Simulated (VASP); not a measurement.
An input for Quantum ESPRESSO's pw.x (written as the equivalent of a VASP run, and not itself run):

```
&CONTROL
  calculation = 'scf'
  pseudo_dir = './pseudo'
  outdir = './out'
  tprnfor = .true.
  tstress = .true.
/
&SYSTEM
  ibrav = 0
  nat = 4
  ntyp = 2
  ecutwfc = 102
  occupations = 'smearing'
  smearing = 'gaussian'
  degauss = 0.003675
  input_dft = 'pbe'
  noncolin = .true.
  lspinorb = .true.
/
&ELECTRONS
  conv_thr = 7.3e-08
  electron_maxstep = 100
/
ATOMIC_SPECIES
  Cd 112.414 Cd.upf
  Se 78.971 Se.upf
CELL_PARAMETERS angstrom
     4.3809584    0.0000000    0.0000000
    -2.1904792    3.7940209    0.0000000
     0.0000000    0.0000000    7.1420662
ATOMIC_POSITIONS crystal
  Cd   0.6666670  0.3333330  0.4999870
  Cd   0.3333330  0.6666670  0.9999870
  Se   0.6666670  0.3333330  0.8758730
  Se   0.3333330  0.6666670  0.3758730
K_POINTS automatic
  4 4 4 0 0 0
```

**Question.** Translate this input to VASP (INCAR, KPOINTS, POSCAR, choice of POTCAR).

**Answer.** Several could match; the one computed here: 
File POSCAR:
```
CdSe
1
    4.3809583669     0.0000000000     0.0000000000
   -2.1904791835     3.7940208833     0.0000000000
    0.0000000000     0.0000000000     7.1420661752
Cd Se
2 2
Direct
  0.6666670000   0.3333330000   0.4999869962
  0.3333330000   0.6666670000   0.9999869962
  0.6666670000   0.3333330000   0.8758730038
  0.3333330000   0.6666670000   0.3758730038
```

File KPOINTS:
```
kpoints
0
gamma
  4 4 4
0 0 0
```

### INCAR
```
SYSTEM = CdSe
PREC = Accurate
ENCUT = 400
EDIFF = 1E-6
NELM = 100
ALGO = Normal
LREAL = .FALSE.
LASPH = .TRUE.
ISMEAR = 0
SIGMA = 0.05
GGA = PE
LMAXMIX = 4
LWAVE = .TRUE.
LCHARG = .FALSE.
LSORBIT = .TRUE.
MAGMOM = 0 0 0 0 0 0 0 0 0 0 0 0
GGA_COMPAT = .FALSE.
```

POTCAR, in this order: Cd Se (PBE.64 set). Program: vasp_ncl.

Limits of the translation: the potentials are each code's own (VASP's PAW set, PseudoDojo norm-conserving files, fully relativistic, in pw.x), so ENCUT and ecutwfc are chosen apart and not converted; conv_thr bounds pw.x's estimated SCF error, while EDIFF bounds the energy change between steps.

The structure comes from a computed database's CdSe entry (P6_3mc); how it stands against other phases isn't given here. It was relaxed first.
